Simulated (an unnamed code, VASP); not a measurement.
# Cross-check of WS2 (2H-WS2 4 layers, 2H (AA')) between VASP and the unnamed code, part 2 of 2

Aim: how closely do two programs agree when they are given the same cell, functional and k mesh? Of the first pair: The structure shown is the start of the unnamed-code relaxation below; VASP solves that cell, so the two are compared at the walk's first step.

VASP 6.6.1 and the unnamed code.

So far: Starting point; the unnamed code: relaxation, PBE with D3(BJ).

## (3) VASP: single point, PBE with D3(BJ), start cell, pair 1

Level of this step: PBE with D3(BJ), no spin polarisation; plane waves and PAW (S, W) (VASP).

The same cell, functional, mesh and smearing now go to VASP, with its own data sets.

Lines of VASP's logs that name or quote its potential files are left out.

The input, INCAR:

```
SYSTEM = WS2
PREC = Accurate
ENCUT = 520
EDIFF = 1E-06
NELM = 120
ISMEAR = -1
SIGMA = 0.05
LREAL = .FALSE.
ALGO = Normal
GGA = PE
IVDW = 12
NBANDS = 48
LASPH = .TRUE.
LORBIT = 11
LWAVE = .FALSE.
LCHARG = .FALSE.
ISIF = 2
LDIPOL = .TRUE.
IDIPOL = 3
DIPOL = 0.5 0.5 0.5
LVHAR = .TRUE.
GGA_COMPAT = .FALSE.
EFERMI = MIDGAP
NELMDL = -8
KPAR = 2
```

The input, POSCAR:

```
WS2
1.0
    3.1800000000      0.0000000000      0.0000000000
   -1.5900000000      2.7539610000      0.0000000000
    0.0000000000      0.0000000000     76.8024810000
S W
8 4
Direct
    0.3333333333      0.6666666667      0.3509001226
    0.3333333333      0.6666666667      0.3961541294
    0.0000000000      0.0000000000      0.4352153676
    0.0000000000      0.0000000000      0.4804693744
    0.3333333333      0.6666666667      0.5195306126
    0.3333333333      0.6666666667      0.5647846324
    0.0000000000      0.0000000000      0.6038458706
    0.0000000000      0.0000000000      0.6490998774
    0.0000000000      0.0000000000      0.3735271260
    0.3333333333      0.6666666667      0.4578423710
    0.0000000000      0.0000000000      0.5421576290
    0.3333333333      0.6666666667      0.6264728740
```

The input, KPOINTS:

```
Automatic mesh
0
Gamma
12 12 1
0 0 0
```

The projector-augmented-wave data sets are S and W (PBE family, release 64).

The run is started by

```sh
> mpirun -np 2 vasp_std
```

Numbers of over 12 decimals in the logs are rounded to 6 here.

Log:

```text
[banner, memory and clock lines left out]
running    2 mpi-ranks, on    1 nodes
 distrk:  each k-point on    1 cores,    2 groups
 distr:  one band on    1 cores,    1 groups

 POSCAR found type information on POSCAR S W
 POSCAR found :  2 types and      12 ions
 LDA part: xc-table for (Slater+PW92), standard interpolation
|                                                                             |
|           W    W    AA    RRRRR   N    N  II  N    N   GGGG   !!!           |
|           W    W   A  A   R    R  NN   N  II  NN   N  G    G  !!!           |
|           W    W  A    A  R    R  N N  N  II  N N  N  G       !!!           |
|           W WW W  AAAAAA  RRRRR   N  N N  II  N  N N  G  GGG   !            |
|           WW  WW  A    A  R   R   N   NN  II  N   NN  G    G                |
|           W    W  A    A  R    R  N    N  II  N    N   GGGG   !!!           |
|                                                                             |
|     One of the lattice vectors is very long (>50 A), but AMIN is rather     |
|     large. This can spoil convergence since charge sloshing might occur     |
|     along the long lattice vector. If problems with convergence are         |
|     observed, try to decrease AMIN to a smaller value (e.g. 0.01).          |
|     Note: This warning only applies if the self-consistency cycle is        |
|     used.                                                                   |
|                                                                             |

 POSCAR, INCAR and KPOINTS ok, starting setup
 FFT: planning ... GRIDC
 FFT: planning ... GRID_SOFT
 FFT: planning ... GRID
 WAVECAR not read
 entering main loop
       N       E                     dE             d eps       ncg     rms          rms(c)
DAV:   1     0.563945932690E+03    0.56395E+03   -0.25272E+04  1856   0.114E+03
DAV:   2    -0.119945196047E+02   -0.57594E+03   -0.55260E+03  2752   0.231E+02
DAV:   3    -0.964185826697E+02   -0.84424E+02   -0.83473E+02  2120   0.957E+01
DAV:   4    -0.994973702389E+02   -0.30788E+01   -0.30550E+01  2488   0.212E+01
DAV:   5    -0.996164313942E+02   -0.11906E+00   -0.11883E+00  2824   0.384E+00
DAV:   6    -0.996187535618E+02   -0.23222E-02   -0.23191E-02  2528   0.598E-01
DAV:   7    -0.996188769678E+02   -0.12341E-03   -0.12336E-03  2856   0.118E-01
DAV:   8    -0.996188815949E+02   -0.46271E-05   -0.46241E-05  2360   0.213E-02    0.445E+01
DAV:   9    -0.944770588812E+02    0.51418E+01   -0.34365E+01  2568   0.199E+01    0.210E+01
DAV:  10    -0.938351834459E+02    0.64188E+00   -0.18599E+01  2424   0.173E+01    0.129E+01
DAV:  11    -0.928791016849E+02    0.95608E+00   -0.26357E+00  2472   0.692E+00    0.216E+00
DAV:  12    -0.928706884494E+02    0.84132E-02   -0.51835E-01  2568   0.252E+00    0.860E-01
DAV:  13    -0.928638081129E+02    0.68803E-02   -0.49154E-02  2544   0.991E-01    0.843E-01
DAV:  14    -0.928632818302E+02    0.52628E-03   -0.55214E-03  2448   0.313E-01    0.314E-01
[...]
DAV:  25    -0.928624259231E+02   -0.23290E-04   -0.47297E-07  1488   0.218E-03    0.698E-03
DAV:  26    -0.928624386089E+02   -0.12686E-04   -0.19565E-07  1320   0.190E-03    0.422E-03
DAV:  27    -0.928624476939E+02   -0.90850E-05   -0.30282E-07  1408   0.175E-03    0.140E-03
DAV:  28    -0.928624488706E+02   -0.11767E-05   -0.58949E-08  1160   0.117E-03    0.109E-03
DAV:  29    -0.928624567785E+02   -0.79079E-05   -0.86476E-08  1304   0.866E-04    0.720E-04
DAV:  30    -0.928624621415E+02   -0.53630E-05   -0.54012E-08  1264   0.766E-04    0.537E-04
DAV:  31    -0.928624642281E+02   -0.20865E-05   -0.33509E-08  1272   0.446E-04    0.555E-04
DAV:  32    -0.928624652257E+02   -0.99767E-06   -0.82967E-09  1096   0.404E-04
   1 F= -.97329877E+02 E0= -.97329876E+02  d E =-.296376E-05
```

Parts of OUTCAR (step 3):

```text
ion  position               nearest neighbor table
   1  0.333  0.667  0.351-   9 2.53   9 2.53   9 2.53
   2  0.333  0.667  0.396-   9 2.53   9 2.53   9 2.53
   3  0.000  0.000  0.435-  10 2.53  10 2.53  10 2.53
   4  0.000  0.000  0.480-  10 2.53  10 2.53  10 2.53
   5  0.333  0.667  0.520-  11 2.53  11 2.53  11 2.53
   6  0.333  0.667  0.565-  11 2.53  11 2.53  11 2.53
   7  0.000  0.000  0.604-  12 2.53  12 2.53  12 2.53
   8  0.000  0.000  0.649-  12 2.53  12 2.53  12 2.53
   9  0.000  0.000  0.374-   1 2.53   2 2.53   1 2.53   2 2.53   1 2.53   2 2.53
  10  0.333  0.667  0.458-   3 2.53   4 2.53   3 2.53   4 2.53   3 2.53   4 2.53
  11  0.000  0.000  0.542-   6 2.53   6 2.53   6 2.53   5 2.53   5 2.53   5 2.53
  12  0.333  0.667  0.626-   8 2.53   7 2.53   8 2.53   7 2.53   8 2.53   7 2.53

  LATTYP: Found a hexagonal cell.
 ALAT       =     3.1800000000
 C/A-ratio  =    24.1517235849

 Subroutine GETGRP returns: Found 12 space group operations
 (whereof  6 operations were pure point group operations)

The static configuration has the point symmetry C_3v.
 The point group associated with its full space group is D_3d.

 Found     19 irreducible k-points:

   k-points           NKPTS =     19   k-points in BZ     NKDIM =     19   number of bands    NBANDS=     48

   dimension x,y,z NGX =    24 NGY =   24 NGZ =  576
   dimension x,y,z NGXF=    48 NGYF=   48 NGZF= 1152

   ENCUT  =  520.0 eV  38.22 Ry    6.18 a.u.   5.91  5.91142.80*2*pi/ulx,y,z

   NELECT =      72.0000    total number of electrons

 k-points in reciprocal lattice and weights: Automatic mesh
   0.00000000  0.00000000  0.00000000       0.007
   0.08333333  0.00000000  0.00000000       0.042
   0.16666667 -0.00000000  0.00000000       0.042
   0.25000000  0.00000000  0.00000000       0.042
   0.33333333  0.00000000  0.00000000       0.042
   0.41666667 -0.00000000  0.00000000       0.042
   0.50000000  0.00000000  0.00000000       0.021
   0.08333333  0.08333333  0.00000000       0.042
   0.16666667  0.08333333  0.00000000       0.083
[...]
0.33333333  0.25000000  0.00000000       0.083
   0.33333333  0.33333333  0.00000000       0.014

 dipolmoment           0.000000      0.000000      0.000007 electrons x Angstroem

 average (electrostatic) potential at core
       1 -93.4139       2 -93.4307       3 -93.4348       4 -93.4346       5 -93.4345
       6 -93.4346       7 -93.4306       8 -93.4138       9 -48.0087      10 -48.0089
      11 -48.0088      12 -48.0086

 E-fermi :  -1.3740

 k-point     1 :       0.0000    0.0000    0.0000
  band No.  band energies     occupation
    ...
     32      -2.8756      2.00000
     33      -2.8756      2.00000
     34      -2.5170      2.00000
     35      -2.2146      2.00000
     36      -2.0429      2.00000
     37       0.4753      0.00000
     38       0.4753      0.00000
     39       0.5192      0.00000
     40       0.5192      0.00000
     41       0.5720      0.00000
    ...

 k-point     2 :       0.0833    0.0000    0.0000
  band No.  band energies     occupation
    ...
     32      -2.9621      2.00000
     33      -2.8609      2.00000
     34      -2.5176      2.00000
     35      -2.2834      2.00000
     36      -2.1525      2.00000
     37       0.2499      0.00000
     38       0.2683      0.00000
     39       0.2996      0.00000
     40       0.3248      0.00000
     41       0.3874      0.00000
    ...

 k-point     3 :       0.1667   -0.0000    0.0000
  band No.  band energies     occupation
    ...
     32      -3.2045      2.00000
     33      -2.8610      2.00000
     34      -2.6878      2.00000
     35      -2.5677      2.00000
     36      -2.5115      2.00000
     37      -0.3314      0.00000
     38      -0.2262      0.00000
     39      -0.0662      0.00000
     40       0.0916      0.00000
     41       0.2198      0.00000
    ...

 Edisp (eV)   -4.46741

  Total     -15.63834   -15.63835   -39.47382    -0.00000     0.00000    -0.00000
  in kB     -37.25128   -37.25128   -94.02852    -0.00000     0.00000    -0.00000
  external pressure =      -56.18 kB  Pullay stress =        0.00 kB

  energy-cutoff  :      520.00
  volume of cell :      672.61
      direct lattice vectors                 reciprocal lattice vectors
     3.180000000  0.000000000  0.000000000     0.314465409  0.181556674  0.000000000
    -1.590000000  2.753961000  0.000000000     0.000000000  0.363113348  0.000000000
     0.000000000  0.000000000 76.802481000     0.000000000  0.000000000  0.013020413

 POSITION                                       TOTAL-FORCE (eV/Angst)
 -----------------------------------------------------------------------------------
     -0.00000      1.83597     26.95000        -0.000000     -0.000000      2.772408
     -0.00000      1.83597     30.42562         0.000000      0.000000     -2.734841
      0.00000      0.00000     33.42562         0.000000     -0.000000      2.748312
      0.00000      0.00000     36.90124         0.000000     -0.000000     -2.746829
     -0.00000      1.83597     39.90124        -0.000000      0.000000      2.746829
     -0.00000      1.83597     43.37686        -0.000000     -0.000000     -2.748312
      0.00000      0.00000     46.37686        -0.000000     -0.000000      2.734841
      0.00000      0.00000     49.85248         0.000000      0.000000     -2.772408
      0.00000      0.00000     28.68781         0.000000     -0.000000      0.020683
     -0.00000      1.83597     35.16343        -0.000000     -0.000000      0.000887
      0.00000      0.00000     41.63905        -0.000000      0.000000     -0.000887
     -0.00000      1.83597     48.11467        -0.000000     -0.000000     -0.020683
 -----------------------------------------------------------------------------------
    total drift:                                0.000000     -0.000000      0.000904

  FREE ENERGIE OF THE ION-ELECTRON SYSTEM (eV)
  ---------------------------------------------------
  free  energy   TOTEN  =       -97.3298770466 eV

  energy  without entropy=      -97.3298740828  energy(sigma->0) =      -97.32987556

 vacuum level on the upper side and lower side of the slab         3.599         3.599

 total charge
# of ion       s       p       d       tot
------------------------------------------
    1        1.365   2.285   0.000   3.649
    2        1.366   2.283   0.000   3.650
    3        1.367   2.283   0.000   3.649
    4        1.367   2.283   0.000   3.649
    5        1.367   2.283   0.000   3.649
    6        1.367   2.283   0.000   3.649
    7        1.366   2.283   0.000   3.650
    8        1.365   2.285   0.000   3.649
    9        0.510   0.590   3.985   5.084
   10        0.510   0.589   3.986   5.085
   11        0.510   0.589   3.986   5.085
   12        0.510   0.590   3.985   5.084
--------------------------------------------------
tot         12.968  20.626  15.941  49.535

[... 3 further parts left out ...]
```

## (4) Comparison

Known differences besides the potentials themselves: the unnamed code cuts the interaction across the vacuum, VASP repeats the sheet with a dipole correction (LDIPOL); the data sets hold 104 valence electrons in the unnamed code (on its PAW soft_1 files) and 72 in VASP; the cutoff is 420 eV in the unnamed code and 520 eV in VASP. Total energies have different zeros and are not compared.

Forces on 7 of the 12 atoms, those with the largest forces and the largest differences (eV/Å; atoms numbered as in POSCAR):

| atom | unnamed code x, y, z | VASP x, y, z |
| --- | --- | --- |
| S1 | 0.000, 0.000, 2.684 | 0.000, 0.000, 2.772 |
| S2 | 0.000, 0.000, -2.648 | 0.000, 0.000, -2.735 |
| S3 | 0.000, 0.000, 2.661 | 0.000, 0.000, 2.748 |
| S4 | 0.000, 0.000, -2.660 | 0.000, 0.000, -2.747 |
| S5 | 0.000, 0.000, 2.660 | 0.000, 0.000, 2.747 |
| S6 | 0.000, 0.000, -2.661 | 0.000, 0.000, -2.748 |
| S8 | 0.000, 0.000, -2.684 | 0.000, 0.000, -2.772 |

The forces differ by 41 meV/Å r.m.s., which is 3.2 % of the r.m.s. force of 1.297 eV/Å (both taken over all components). Where the cell holds vacuum, a pressure given here is an average over it and none of the material.

## (5) the unnamed code: relaxation, PBE with D3(BJ)

This run makes the geometry at which the two programs are then compared.

The structure compared here is the end of the unnamed-code relaxation.

This is the run of step 2 again, met here at its other cell.

## (6) VASP: single point, PBE with D3(BJ), relaxed cell, pair 2

The same cell, functional, mesh and smearing now go to VASP, with its own data sets.

INCAR is that of step 3.

The input, POSCAR:

```
WS2
1.0
    3.1554693179      0.0000000000      0.0000000000
   -1.5777346590      2.7327165902      0.0000000000
    0.0000000000      0.0000000000     76.8024809334
S W
8 4
Direct
    0.3333333333      0.6666666667      0.3607937028
    0.3333333333      0.6666666667      0.4018357389
    0.0000000000      0.0000000000      0.4399698014
    0.0000000000      0.0000000000      0.4809694119
    0.3333333333      0.6666666667      0.5190305881
    0.3333333333      0.6666666667      0.5600301986
    0.0000000000      0.0000000000      0.5981642611
    0.0000000000      0.0000000000      0.6392062972
    0.0000000000      0.0000000000      0.3813271871
    0.3333333333      0.6666666667      0.4604699140
    0.0000000000      0.0000000000      0.5395300860
    0.3333333333      0.6666666667      0.6186728129
```

KPOINTS is that of step 3.

The run is started by

```sh
> mpirun -np 2 vasp_std
```

Log:

```text
[banner, memory and clock lines left out]
running    2 mpi-ranks, on    1 nodes
[...]
LDA part: xc-table for (Slater+PW92), standard interpolation
 [... a notice as in an earlier step ...]

 POSCAR, INCAR and KPOINTS ok, starting setup
[...]
entering main loop
       N       E                     dE             d eps       ncg     rms          rms(c)
DAV:   1     0.587259254123E+03    0.58726E+03   -0.25561E+04  1888   0.114E+03
DAV:   2    -0.122227840756E+02   -0.59948E+03   -0.57358E+03  2704   0.238E+02
DAV:   3    -0.973981624691E+02   -0.85175E+02   -0.84361E+02  2168   0.977E+01
DAV:   4    -0.100246166287E+03   -0.28480E+01   -0.28273E+01  2520   0.208E+01
[...]
DAV:  27    -0.946621531098E+02   -0.12884E-04   -0.18401E-07  1424   0.106E-03    0.716E-04
DAV:  28    -0.946621557604E+02   -0.26505E-05   -0.46349E-08  1320   0.610E-04    0.608E-04
DAV:  29    -0.946621560402E+02   -0.27981E-06   -0.54312E-09  1176   0.296E-04
   1 F= -.99483950E+02 E0= -.99483949E+02  d E =-.107804E-05
```

From OUTCAR (step 6):

```text
 Edisp (eV)   -4.82179

  Total      -0.98264    -0.98264    -0.84775     0.00000     0.00000     0.00000
  in kB      -2.37723    -2.37723    -2.05090     0.00000     0.00000     0.00000
  external pressure =       -2.27 kB  Pullay stress =        0.00 kB

 POSITION                                       TOTAL-FORCE (eV/Angst)
 -----------------------------------------------------------------------------------
     -0.00000      1.82181     27.70985         0.000000     -0.000000      0.059500
     -0.00000      1.82181     30.86198         0.000000      0.000000     -0.057784
      0.00000      0.00000     33.79077         0.000000     -0.000000      0.057943
      0.00000      0.00000     36.93964        -0.000000     -0.000000     -0.058250
     -0.00000      1.82181     39.86284        -0.000000      0.000000      0.058250
     -0.00000      1.82181     43.01171        -0.000000      0.000000     -0.057943
      0.00000      0.00000     45.94050         0.000000     -0.000000      0.057784
      0.00000      0.00000     49.09263        -0.000000     -0.000000     -0.059500
      0.00000      0.00000     29.28687        -0.000000      0.000000     -0.000834
     -0.00000      1.82181     35.36523        -0.000000      0.000000      0.000139
      0.00000      0.00000     41.43725        -0.000000     -0.000000     -0.000139
     -0.00000      1.82181     47.51561         0.000000     -0.000000      0.000834
 -----------------------------------------------------------------------------------
    total drift:                                0.000000     -0.000000      0.000000

  FREE ENERGIE OF THE ION-ELECTRON SYSTEM (eV)
  ---------------------------------------------------
  free  energy   TOTEN  =       -99.4839498180 eV

  energy  without entropy=      -99.4839487400  energy(sigma->0) =      -99.48394928

[... 1 part as in an earlier step ...]

[... 2 further parts left out ...]
[key lines of the parts left out:]
E-fermi :  -0.9307
```

## (7) Side by side

What differs besides the data sets and the points named for the pairs above, as far as they apply: the data sets hold 104 valence electrons in the unnamed code (on its PAW soft_1 files) and 72 in VASP. Total energies have different zeros and are not compared.

Both answers:

| quantity | unnamed code | VASP | difference |
| --- | --- | --- | --- |
| gap on the k mesh (eV) | 1.042 | 1.064 | -0.022 |

Forces on 8 of the 12 atoms, those with the largest forces and the largest differences (eV/Å; atoms numbered as in POSCAR):

| atom | unnamed code x, y, z | VASP x, y, z |
| --- | --- | --- |
| S1 | 0.000, 0.000, 0.001 | 0.000, 0.000, 0.059 |
| S2 | 0.000, 0.000, -0.001 | 0.000, 0.000, -0.058 |
| S3 | 0.000, 0.000, 0.001 | 0.000, 0.000, 0.058 |
| S4 | 0.000, 0.000, -0.001 | 0.000, 0.000, -0.058 |
| S5 | 0.000, 0.000, 0.001 | 0.000, 0.000, 0.058 |
| S6 | 0.000, 0.000, -0.001 | 0.000, 0.000, -0.058 |
| S7 | 0.000, 0.000, 0.001 | 0.000, 0.000, 0.058 |
| S8 | 0.000, 0.000, -0.001 | 0.000, 0.000, -0.059 |

The forces differ by 27 meV/Å r.m.s., where the r.m.s. force is 0.000 eV/Å in the unnamed code and 0.028 eV/Å in VASP: the atoms lie near their places of rest in the unnamed code, so a percentage would say little (all taken over all components). A gap on the mesh is an upper bound, since the band edges may lie between its points; neither run holds spin-orbit coupling, which can move the band edges of a compound of W. Where the cell holds vacuum, a pressure given here is an average over it and none of the material.

## (8) Outcome

```
r.m.s. force difference (single point, PBE with D3(BJ), start cell, pair 1)   : 3.2 % of the r.m.s. force
r.m.s. force difference (single point, PBE with D3(BJ), relaxed cell, pair 2) : 27 meV/Å
```

**Reading.** The r.m.s. force difference is 27 meV/Å (single point, PBE with D3(BJ), relaxed cell, pair 2), beyond the 12 meV/Å picked in this series as the mark of a large difference. The data sets hold unlike numbers of valence electrons (104 in the unnamed code and 72 in VASP), so part of the differences may come from the potentials. What causes the difference of the single point, PBE with D3(BJ), start cell, pair 1 pair stays open here. What causes the difference of the single point, PBE with D3(BJ), relaxed cell, pair 2 pair stays open here. Such differences can come from data sets, numerical settings and the points named under the comparisons, not from the functional's error against experiment.

[Lines on the potential files, build, host, timing and source positions are cut from VASP's logs without a mark.]

[Logs are printed without paths, hosts, clocks, repeated set-up lines and the standing remarks that a program may print on its own settings, such as how far it seeks lower states.]

[Hosts, paths, dates, database ids (printed as entryN), source tags and the programs' standing remarks are cut or masked in the printed files.]

[VASP runs that did not converge can be left out without a line of their own.]
